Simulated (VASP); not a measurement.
# LaGe2 (I4/mmm) in VASP: single point with r2SCAN

Aim: the single point of LaGe2 with r2SCAN.

Everything below comes from runs of VASP 6.6.1. Logs are shortened: lines on timing, memory, paths and dates and some standing lists are left out, and cuts for length are marked.

## Step 1: The cell of the first run

The structure is tetragonal, space group I4/mmm (No. 139). Conventional cell: a = 3.641 Å, b = 3.641 Å, c = 9.782 Å, α = 90.00°, β = 90.00°, γ = 90.00°. Within 4.0 Å of La (site symmetry 4/mmm) lie 10 Ge at 3.05 to 3.26 Å and 4 La at 3.64 Å. Ge (site symmetry 4mm) has 9 Ge at 3.04 to 3.64 Å and 5 La at 3.05 to 3.26 Å within 4.0 Å.

## Step 2: Single point, r2SCAN

Input file POSCAR:

```
LaGe2
1.0
    0.0000000000      3.6406760000      0.0000000000
    3.6406760000      0.0000000000      0.0000000000
    1.8203380000      1.8203380000     -4.8907880000
La Ge
1 2
Direct
    0.0000000000      0.0000000000      0.0000000000
    0.3330000000      0.3330000000      0.3340000000
    0.6670000000      0.6670000000      0.6660000000
```

Input file INCAR.step1:

```
SYSTEM = LaGe2
PREC     = Accurate       ! precision mode
ENCUT    = 520            ! plane-wave cutoff, eV
ISMEAR   = 0              ! smearing method
SIGMA    = 0.0487         ! smearing width, eV
LREAL    = .False.        ! projectors in reciprocal space
LASPH    = .True.         ! aspherical terms in the spheres
NELM     = 60             ! most SCF steps
NBANDS   = 26             ! bands
GGA      = PE             ! functional
ALGO     = Normal         ! electronic algorithm
EDIFF    = 1E-4           ! SCF threshold, eV
LWAVE    = .True.         ! write WAVECAR
LCHARG   = .False.        ! write CHGCAR
```

Input file INCAR.step2:

```
SYSTEM = LaGe2
PREC     = Accurate       ! precision mode
ENCUT    = 520            ! plane-wave cutoff, eV
EDIFF    = 1E-7           ! SCF threshold, eV
ISMEAR   = 0              ! smearing method
SIGMA    = 0.0487         ! smearing width, eV
LREAL    = .False.        ! projectors in reciprocal space
LASPH    = .True.         ! aspherical terms in the spheres
NELM     = 60             ! most SCF steps
ALGO     = Normal         ! electronic algorithm
ISIF     = 2              ! what is computed and relaxed
LWAVE    = .False.        ! write WAVECAR
LCHARG   = .False.        ! write CHGCAR
METAGGA  = R2SCAN         ! meta-GGA
LMIXTAU  = .True.       
NBANDS   = 26             ! bands
ISTART   = 1
```

Input file KPOINTS:

```
Automatic mesh
0
Gamma
  10 10 10
  0 0 0
```

Potentials or basis: VASP PAW PBE potentials, release 64 (La, Ge_d).

On the command line:

```sh
> cat potpaw_PBE.64/La/POTCAR potpaw_PBE.64/Ge_d/POTCAR > POTCAR
> cp INCAR.step1 INCAR
> mpirun -np 1 vasp_std > vasp.out
> cp INCAR.step2 INCAR
> mpirun -np 1 vasp_std > vasp.out
```

OUTCAR:

```text
SYSTEM = LaGe2
   PREC = Accurate
   ENCUT = 520
   EDIFF = 1E-7
   ISMEAR = 0
   LREAL = .False.
   LASPH = .True.
   NELM = 60
   ISIF = 2
   METAGGA = R2SCAN
   ISTART = 1

 ion  position               nearest neighbor table
   1  0.000  0.000  0.000-   3 3.05   3 3.05   3 3.05   2 3.05   3 3.05   2 3.05   2 3.05   2 3.05
                             2 3.26   3 3.26
   2  0.333  0.333  0.334-   1 3.05   1 3.05   1 3.05   1 3.05   1 3.26
   3  0.667  0.667  0.666-   1 3.05   1 3.05   1 3.05   1 3.05   1 3.26

  LATTYP: Found a body centered tetragonal cell.
 ALAT       =     3.6406760000
 C/A-ratio  =     2.6867471865

  Lattice vectors:

 A1 = (  -1.8203380000,   1.8203380000,   4.8907880000)
 A2 = (   1.8203380000,  -1.8203380000,   4.8907880000)
 A3 = (   1.8203380000,   1.8203380000,  -4.8907880000)

Analysis of symmetry for initial positions (statically):
=====================================================================
 Subroutine PRICEL returns:
 Original cell was already a primitive cell.

 Routine SETGRP: Setting up the symmetry group for a
 body centered tetragonal supercell.

 Subroutine GETGRP returns: Found 16 space group operations
 (whereof 16 operations were pure point group operations)
 out of a pool of 16 trial point group operations.

The static configuration has the point symmetry D_4h.

Analysis of symmetry for dynamics (positions and initial velocities):
=====================================================================
 Subroutine PRICEL returns:
 Original cell was already a primitive cell.

 Routine SETGRP: Setting up the symmetry group for a
 body centered tetragonal supercell.

 Subroutine GETGRP returns: Found 16 space group operations
 (whereof 16 operations were pure point group operations)
 out of a pool of 16 trial point group operations.

The dynamic configuration has the point symmetry D_4h.

 Subroutine INISYM returns: Found 16 space group operations
 (whereof 16 operations are pure point group operations),
 and found     1 'primitive' translations

----------------------------------------------------------------------------------------

                                     Primitive cell

  volume of cell :      64.8251

  direct lattice vectors                    reciprocal lattice vectors
     0.000000000  3.640676000  0.000000000     0.000000000  0.274674264  0.102233014
     3.640676000  0.000000000  0.000000000     0.274674264  0.000000000  0.102233014
     1.820338000  1.820338000 -4.890788000     0.000000000  0.000000000 -0.204466029

  length of vectors
     3.640676000  3.640676000  5.526940214     0.293082822  0.293082822  0.204466029

  position of ions in fractional coordinates (direct lattice)
     0.000000000  0.000000000  0.000000000
     0.333000000  0.333000000  0.334000000
     0.667000000  0.667000000  0.666000000

  ion indices of the primitive-cell ions
   primitive index   ion index
                 1           1
                 2           2
                 3           3

----------------------------------------------------------------------------------------

 KPOINTS: Automatic mesh

Automatic generation of k-mesh.
 Grid dimensions read from file:
 generate k-points for:   10   10   10

 Generating k-lattice:

  Cartesian coordinates                     Fractional coordinates (reciprocal lattice)
     0.000000000  0.027467426  0.010223301     0.100000000  0.000000000  0.000000000
     0.027467426  0.000000000  0.010223301     0.000000000  0.100000000  0.000000000
     0.000000000  0.000000000 -0.020446603     0.000000000  0.000000000  0.100000000

  Length of vectors
     0.029308282  0.029308282  0.020446603

  Shift w.r.t. Gamma in fractional coordinates (k-lattice)
     0.000000000  0.000000000  0.000000000

 Subroutine IBZKPT returns following result:
 ===========================================

 Found    102 irreducible k-points:

 Following reciprocal coordinates:
            Coordinates               Weight
  0.000000  0.000000  0.000000      1.000000
  0.100000  0.000000  0.000000      8.000000
  0.200000  0.000000  0.000000      8.000000
  0.300000  0.000000  0.000000      8.000000
  0.400000  0.000000 -0.000000      8.000000
  0.500000  0.000000  0.000000      4.000000
[... 16 lines left out ...]
  0.300000  0.300000  0.000000      8.000000
  0.400000  0.300000  0.000000     16.000000
 [... further k-points ...]
   k-points           NKPTS =    102   k-points in BZ     NKDIM =    102   number of bands    NBANDS=     26
   number of dos      NEDOS =    301   number of ions     NIONS =      3
   total plane-waves  NPLWV =  32928
   dimension x,y,z NGX =    28 NGY =   28 NGZ =   42
   dimension x,y,z NGXF=    56 NGYF=   56 NGZF=   84
   ions per type =               1   2
   NGX,Y,Z   is equivalent  to a cutoff of  12.79, 12.79, 12.63 a.u.
   NGXF,Y,Z  is equivalent  to a cutoff of  25.57, 25.57, 25.27 a.u.
 SYSTEM =  LaGe2
   PREC   = accura    normal or accurate (medium, high low for compatibility)
   ISTART =      1    job   : 0-new  1-cont  2-samecut
   ICHARG =      0    charge: 1-file 2-atom 10-const
   ISPIN  =      1    spin polarized calculation?
   LNONCOLLINEAR =      F non collinear calculations
   LSORBIT =      F    spin-orbit coupling
   LASPH  =      T    aspherical Exc in radial PAW
   ENCUT  =  520.0 eV  38.22 Ry    6.18 a.u.   6.77  6.77 10.28*2*pi/ulx,y,z
   NELM   =     60;   NELMIN=  2; NELMDL=  0     # of ELM steps
   EDIFF  = 0.1E-06   stopping-criterion for ELM
   LREAL  =      F    real-space projection
   EDIFFG = 0.1E-05   stopping-criterion for IOM
   NSW    =      0    number of steps for IOM
   IBRION =     -1    ionic relax: 0-MD 1-quasi-New 2-CG
   NFREE  =      0    steps in history (QN), initial steepest desc. (CG)
   ISIF   =      2    stress and relaxation
   ISYM   =      2    0-nonsym 1-usesym 2-fastsym
   POTIM  = 0.5000    time-step for ionic-motion
   TEBEG  =    0.0;   TEEND  =   0.0 temperature during run
   PSTRESS=    0.0 pullay stress
   NELECT =      39.0000    total number of electrons
   NUPDOWN=      -1.0000    fix difference up-down
   EMIN   =  10.00;   EMAX   =-10.00  energy-range for DOS
   EFERMI =   0.00;   METHOD = LEGACY
   ISMEAR =     0;   SIGMA  =   0.05  broadening in eV -4-tet -1-fermi 0-gaus
   EFERMI_NEDOS =   21; number of points for ismear=-14 and -15
   IALGO  =     38    algorithm
   IMIX   =      4    mixing-type and parameters
     AMIX     =   0.40;   BMIX     =  1.00
     AMIX_MAG =   1.60;   BMIX_MAG =  1.00
  volume/ion in A,a.u.               =      21.61       145.82
  Fermi-wavevector in a.u.,A,eV,Ry     =   1.382023  2.611646 25.986974  1.909989
  Thomas-Fermi vector in A             =   2.506753
   LORBIT       =      0    0 simple, 1 ext, 2 COOP (PROOUT), +10 PAW based schemes
   METAGGA = R2SCAN    functional components
   LHFCALC =     F    Hartree Fock is set to
   AEXX    =    0.0000 exact exchange contribution
   IVDW    =     0    specifies the selected vdW correction
   LEPSILON=     F    determine dielectric tensor
   LRPA    =     F    only Hartree local field effects (RPA)
 non-spin polarized calculation
 Gauss-broadening in eV      SIGMA  =   0.05
  energy-cutoff  :      520.00
  volume of cell :       64.83
 maximum number of plane-waves:      1770
   NGX = 13   NGY = 13   NGZ = 21

 number of electron      38.9999986 magnetization

 Free energy of the ion-electron system (eV)
  ---------------------------------------------------
  ext. energy  EPLUGINS =         0.00000000
  ---------------------------------------------------
  free energy    TOTEN  =       -57.59744002 eV

  energy without entropy =      -57.59367104  energy(sigma->0) =      -57.59555553

 E-fermi :   8.3468     XC(G=0): -12.0588

 val. band max:        8.3435257356   @ k =  -0.2000   0.0000   0.3000
 cond. band min:       8.3727917381   @ k =  -0.4000   0.0000   0.2000
 fundamental gap:      0.0292660026
 Fermi energy:         8.3468285571

 k-point     1 :       0.0000    0.0000    0.0000
  band No.  band energies     occupation
      1     -24.9585      2.00000
      2     -16.6057      2.00000
      3     -16.5996      2.00000
      4     -16.5868      2.00000
      5     -16.5868      2.00000
      6     -16.5792      2.00000
[... 18 lines left out ...]
     25      11.6166      0.00000
     26      11.6412      0.00000

 k-point     2 :       0.1000    0.0000    0.0000
  band No.  band energies     occupation
      1     -24.9477      2.00000
      2     -16.6076      2.00000
      3     -16.5984      2.00000
      4     -16.5887      2.00000
      5     -16.5879      2.00000
      6     -16.5774      2.00000
[... 18 lines left out ...]
     25      11.6126      0.00000
     26      11.6167      0.00000

 k-point     3 :       0.2000    0.0000    0.0000
  band No.  band energies     occupation
      1     -24.9194      2.00000
      2     -16.6114      2.00000
      3     -16.5975      2.00000
      4     -16.5935      2.00000
      5     -16.5855      2.00000
      6     -16.5774      2.00000
[... 18 lines left out ...]
     25      11.5545      0.00000
     26      11.6014      0.00000

 k-point     4 :       0.3000    0.0000    0.0000
  band No.  band energies     occupation
      1     -24.8839      2.00000
      2     -16.6141      2.00000
      3     -16.5996      2.00000
      4     -16.5974      2.00000
      5     -16.5815      2.00000
      6     -16.5781      2.00000
[... 18 lines left out ...]
     25      11.5993      0.00000
     26      11.6649      0.00000
[... 496 lines left out ...]
      1     -24.8819      2.00000
      2     -16.6118      2.00000
      3     -16.5945      2.00000
      4     -16.5916      2.00000
      5     -16.5804      2.00000
      6     -16.5710      2.00000
[... 18 lines left out ...]
     25      11.5565      0.00000
     26      11.5814      0.00000

 k-point    23 :       0.3000    0.3000    0.0000
  band No.  band energies     occupation
      1     -24.8130      2.00000
      2     -16.6131      2.00000
      3     -16.6038      2.00000
      4     -16.5961      2.00000
      5     -16.5812      2.00000
      6     -16.5711      2.00000
[... 18 lines left out ...]
     25      11.6121      0.00000
     26      11.7391      0.00000

 k-point    24 :       0.4000    0.3000    0.0000
  band No.  band energies     occupation
      1     -24.7858      2.00000
      2     -16.6133      2.00000
      3     -16.6060      2.00000
      4     -16.5948      2.00000
      5     -16.5792      2.00000
      6     -16.5746      2.00000
[... 18 lines left out ...]
     25      11.6390      0.00000
     26      11.7661      0.00000

 [... further k-points ...]

------------------------ aborting loop because EDIFF is reached ----------------------------------------

  FORCE on cell =-STRESS in cart. coord.  units (eV):
  Direction    XX          YY          ZZ          XY          YZ          ZX
  --------------------------------------------------------------------------------------
  -------------------------------------------------------------------------------------
  Total        3.7675311      3.7675311      3.4476425      0.0000000      0.0000000      0.0000000
  in kB       93.1160458     93.1160458     85.2098699      0.0000000      0.0000000      0.0000000
  external PRESSURE =      90.4806538 kB  Pullay stress =       0.0000000 kB

 VOLUME and BASIS-vectors are now :
 -----------------------------------------------------------------------------
  energy-cutoff  :      520.00
  volume of cell :       64.83
      direct lattice vectors                 reciprocal lattice vectors
     0.000000000  3.640676000  0.000000000     0.000000000  0.274674264  0.102233014
     3.640676000  0.000000000  0.000000000     0.274674264  0.000000000  0.102233014
     1.820338000  1.820338000 -4.890788000     0.000000000  0.000000000 -0.204466029

 POSITION                                       TOTAL-FORCE (eV/Angst)
 -----------------------------------------------------------------------------------
      0.00000      0.00000      0.00000         0.000000      0.000000      0.000000
      1.82034      1.82034     -1.63352        -0.000000     -0.000000     -1.921318
      3.64068      3.64068     -3.25726         0.000000      0.000000      1.921318
 -----------------------------------------------------------------------------------
    total drift:                                0.000000     -0.000000      0.000000

  FREE ENERGIE OF THE ION-ELECTRON SYSTEM (eV)
  ---------------------------------------------------
  free  energy   TOTEN  =       -57.5974400218 eV

  energy  without entropy=      -57.5936710423  energy(sigma->0) =      -57.59555553
```

Run time: 11 min. Hardware: 1 thread of AMD EPYC 7R13 (Zen 3), shared host; peak memory 0.3 GiB.

Results:

| Property | Result |
| --- | --- |
| Free energy | -57.5974 eV |
| Pressure | 9.0 GPa |
| Largest force | 1.921 eV/Å |
| Band gap on the k mesh | zero (an odd number of electrons rules out a gap without spin polarisation) |

Forces in eV/Å, atoms in the order of the input:
```
La   0.000  0.000  0.000
Ge   0.000  0.000 -1.921
Ge   0.000  0.000  1.921
```

Caveat: the cell stands under pressure; the PAW data sets were made with another functional, which shifts forces and pressure a little; spin-orbit coupling is left out, which moves the levels of the heavy elements.

The gap in the log of VASP goes by the Fermi energy; the results here count the filled bands.